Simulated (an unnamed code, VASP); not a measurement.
# TiTeS: VASP beside the unnamed code, part 3 of 3

One calculation is typed for both programs; each brings its own data sets. How far apart do they land? The cell is taken from a series of runs on this material, whose earlier steps may have relaxed, scaled, displaced or heated it; both programs get it as it stands.

VASP 6.6.1 and the unnamed code.

So far: The starting structure; the unnamed code: zone-centre phonons, PBEsol, pair 1; VASP: zone-centre phonons, PBEsol, pair 1; Differences.

## 5. VASP: zone-centre phonons, PBEsol, pair 2

Level of this step: PBEsol, no spin polarisation; plane waves and PAW (Ti_sv, S, Te) (VASP).

Second derivatives magnify differences that forces hide, and they need a tight electronic threshold.

INCAR

```
SYSTEM = TiTeS
PREC = Accurate
ENCUT = 500
EDIFF = 1E-08
NELM = 120
ISMEAR = 1
SIGMA = 0.2
LREAL = .FALSE.
ALGO = Normal
GGA = PS
NBANDS = 18
LASPH = .TRUE.
LORBIT = 11
LWAVE = .FALSE.
LCHARG = .FALSE.
ISIF = 2
IBRION = 8
GGA_COMPAT = .FALSE.
NELMDL = -8
KPAR = 2
```

POSCAR

```
TiTeS
1.0
    3.5206158462      0.0000000000      0.0000000000
   -1.7603079231      2.9879639046      0.0000000000
    0.0000000000      0.0000000000     30.0000000000
Ti S Te
1 1 1
Direct
    0.9994139980      0.9988279960      0.3394566414
    0.3354398583      0.6708797167      0.3812657886
    0.6651461436      0.3302922873      0.2759442370
```

KPOINTS

```
Automatic mesh
0
Gamma
15 15 1
0 0 0
```

Potentials, in the order of the species: Ti_sv, S and Te (PBE family, release 64).

Run with:

```
$ mpirun -np 2 vasp_std
```

Numbers of over 12 decimals in the logs are rounded to 6 here.

The program printed:

```text
[banner, memory and clock lines left out]
running    2 mpi-ranks, on    1 nodes
[...]
[... a notice as in an earlier step ...]

 LDA part: xc-table for (Slater+PW92), standard interpolation
 POSCAR, INCAR and KPOINTS ok, starting setup
[...]
entering main loop
       N       E                     dE             d eps       ncg     rms          rms(c)
DAV:   1     0.163442572006E+03    0.16344E+03   -0.10273E+04  2816   0.960E+02
DAV:   2     0.177760930788E+01   -0.16166E+03   -0.15795E+03  3038   0.234E+02
DAV:   3    -0.207642383962E+02   -0.22542E+02   -0.22402E+02  4044   0.810E+01
DAV:   4    -0.218730497782E+02   -0.11088E+01   -0.11046E+01  3190   0.178E+01
[...]
DAV:  31    -0.193203021200E+02   -0.14706E-06   -0.95615E-10  1964   0.170E-04    0.354E-05
DAV:  32    -0.193203021521E+02   -0.32071E-07    0.60245E-11  1824   0.824E-05    0.532E-05
DAV:  33    -0.193203021587E+02   -0.66416E-08    0.26485E-10  1458   0.407E-05
   1 F= -.19320302E+02 E0= -.19320922E+02  d E =0.186050E-02
[...]
RMM:  13    -0.370402050810E-01   -0.30300E-07    0.19729E-07  6240   0.136E-04    0.102E-05
RMM:  14    -0.370402131210E-01   -0.80399E-08    0.13825E-07  6236   0.773E-05    0.469E-06
RMM:  15    -0.370402095186E-01    0.36024E-08    0.45276E-08  6243   0.435E-05    0.249E-06
 first order change of Fermi-energy   0.25946E-01
 force on displaced ion       3 direction 2 :  -0.000  -2.668  -0.112
 Linear response progress:
  Degree of freedom:   9/  9
       N       E                     dE             d eps       ncg     rms          rms(c)
RMM:   1    -0.898365293101E-01   -0.89837E-01    0.21900E-02  5441   0.123E+00
RMM:   2    -0.875005629442E-01    0.23360E-02   -0.50211E-03  4796   0.353E-01    0.116E-01
RMM:   3    -0.876300238381E-01   -0.12946E-03   -0.98632E-04  4684   0.190E-01    0.998E-02
RMM:   4    -0.876219594103E-01    0.80644E-05   -0.33356E-04  4781   0.130E-01    0.627E-02
[...]
RMM:  18    -0.876936206939E-01   -0.52936E-07   -0.30361E-07  5527   0.984E-05    0.231E-05
RMM:  19    -0.876936444032E-01   -0.23709E-07   -0.12652E-07  5717   0.591E-05    0.170E-05
RMM:  20    -0.876936384445E-01    0.59587E-08   -0.61946E-08  5400   0.432E-05    0.744E-06
 first order change of Fermi-energy  -0.84235E+00
 force on displaced ion       3 direction 3 :   0.000  -0.126  -8.834
 Linear response finished
```

Hardware: 2 MPI ranks of Intel Xeon 6975P-C (Granite Rapids), shared host.

From OUTCAR (step 5):

```text
  Total        0.2336945      0.7915849      0.0500312      0.0000000     -0.0001461      0.0000000
  in kB        1.1864344      4.0187674      0.2540017      0.0000000     -0.0007417      0.0000000
  external PRESSURE =       1.8197345 kB  Pullay stress =       0.0000000 kB

 POSITION                                       TOTAL-FORCE (eV/Angst)
 -----------------------------------------------------------------------------------
      1.76031      2.98446     10.18370         0.000000     -0.000028      0.003518
     -0.00000      2.00456     11.43797         0.000000      0.000066      0.020046
      1.76031      0.98690      8.27833        -0.000000     -0.000038     -0.023565
 -----------------------------------------------------------------------------------
    total drift:                                0.000000     -0.000058      0.000055

[... 1 part as in an earlier step ...]

[... 1 further part left out ...]
```

## 6. The unnamed code: zone-centre phonons, PBEsol, pair 2

The same cell, functional, mesh and smearing now go to the unnamed code, which takes its cutoff from its data sets.

The cell is taken from a series of runs on this material, whose earlier steps may have relaxed, scaled, displaced or heated it; both programs get it as it stands.

input.yaml

```yaml
crystal:
  lattice:
    - [3.5206158462, 0.0, 0.0]
    - [-1.7603079231, 2.9879639046, 0.0]
    - [0.0, 0.0, 30.0]
  atoms:
    - { symbol: Ti, position: [-0.000586002, -0.001172004, 0.3394566414] }
    - { symbol: S, position: [0.3354398583, 0.6708797167, 0.3812657886] }
    - { symbol: Te, position: [0.6651461436, 0.3302922873, 0.275944237] }
  periodic: [true, true, false]
kpoints:
  mp_grid: { grid: [15, 15, 1] }
hamiltonian:
  xc: pbesol
  pseudopotentials: { kind: paw, paw: { folder: soft_1 }, xc_functional: pbe }
scf:
  occupations: { method: methfessel_paxton, width: 0.2 }
output:
  eigenvalues: true
phonons:
  method: dfpt
```

Run with:

```
$ dft run input.yaml --threads 4 --pin off --max-ram 16384MiB --backend cpu --events-out ev --progress --plain --runs-dir out
```

The program printed:

```text
[...]
Crystal: 3 atoms, lattice volume = 315.584 Å³
Basis set: ecut = 420 eV, 6137 PW (Γ), exchange–correlation on 48×48×432 points (8 copies of the dense FFT grid, shifted against one another)
Bands: 21, of which v1, the nominal top of the filled ones, is band 17 counted from 1 (16 counted from 0)
Symmetry: 2 space group operations
k-points: 64 of 225 (time reversal used)
[...]
k-point 63: bands = [... 13 lower, -8.2922, -8.1978, -7.1703, -6.8452, -4.4205, -3.7004, -3.4554, -2.3757, ... 4 higher]
  ° read free of the cell's end (the report's vacuum.weakly_bound_levels)
[...]
ASR residual: 7.364e-5 → 0.000e0 eV/Å²; symmetrization residual: 2.317e-5 eV/Å²
  ASR residual per site (eV/Å²): 6.05e-5 7.36e-5 1.60e-5
  Γ frequencies (cm⁻¹): 0.00 0.00 0.00 121.23 121.93 206.11 269.07 274.73 377.56
[...]
[key lines of the parts left out:]
SCF converged after 12 iterations
Free energy (F): -10263.488838 eV
Fermi energy:    -4.861387 eV
```

Wall time 2.7 min (4 threads of Arm Neoverse V1, shared host); peak memory 1.8 GiB.

## 7. Side by side

What differs besides the data sets and the points named for the pairs above, as far as they apply: the data sets hold 34 valence electrons in the unnamed code (on its PAW soft_1 files) and 24 in VASP. Total energies have different zeros and are not compared.

The two programs side by side:

| quantity | unnamed code | VASP | difference |
| --- | --- | --- | --- |
| optical mode 1 (cm⁻¹) | 121.2 | 121.4 | -0.12 % |
| optical mode 2 (cm⁻¹) | 121.9 | 123.4 | -1.22 % |
| optical mode 3 (cm⁻¹) | 206.1 | 206.2 | -0.02 % |
| optical mode 4 (cm⁻¹) | 269.1 | 269.8 | -0.28 % |
| optical mode 5 (cm⁻¹) | 274.7 | 278.4 | -1.31 % |
| optical mode 6 (cm⁻¹) | 377.6 | 378.0 | -0.11 % |

Modes are paired by rising frequency, not by their patterns, so a pair may set unlike modes beside each other; they are those without the splitting of longitudinal modes. Where the cell holds vacuum, a pressure given here is an average over it and none of the material.

## 8. What came out

* r.m.s. difference of the optical zone-centre modes, each program's sorted by frequency (zone-centre phonons, PBEsol, pair 1): 0.64 cm⁻¹
* r.m.s. difference of the optical zone-centre modes, each program's sorted by frequency (zone-centre phonons, PBEsol, pair 2): 1.6 cm⁻¹
* difference in optical mode 5 (zone-centre phonons, PBEsol, pair 2): -1.3 %

In words: The r.m.s. difference of the optical zone-centre modes, each program's sorted by frequency is 0.64 cm⁻¹ (zone-centre phonons, PBEsol, pair 1). The data sets hold unlike numbers of valence electrons (34 in the unnamed code and 24 in VASP), so part of the differences may come from the potentials. Among the rows given in per cent, the largest difference of the zone-centre phonons, PBEsol, pair 2 pair is in optical mode 5, -1.3 %. Such differences can come from data sets, numerical settings and the points named under the comparisons, not from the functional's error against experiment.

[Lines on the potential files, build, host, timing and source positions are cut from VASP's logs without a mark.]

[Logs are printed without paths, hosts, clocks, repeated set-up lines and the standing remarks that a program may print on its own settings, such as how far it seeks lower states.]

[Hosts, paths, dates, database ids (printed as entryN), source tags and the programs' standing remarks are cut or masked in the printed files.]

[VASP runs that did not converge can be left out without a line of their own.]
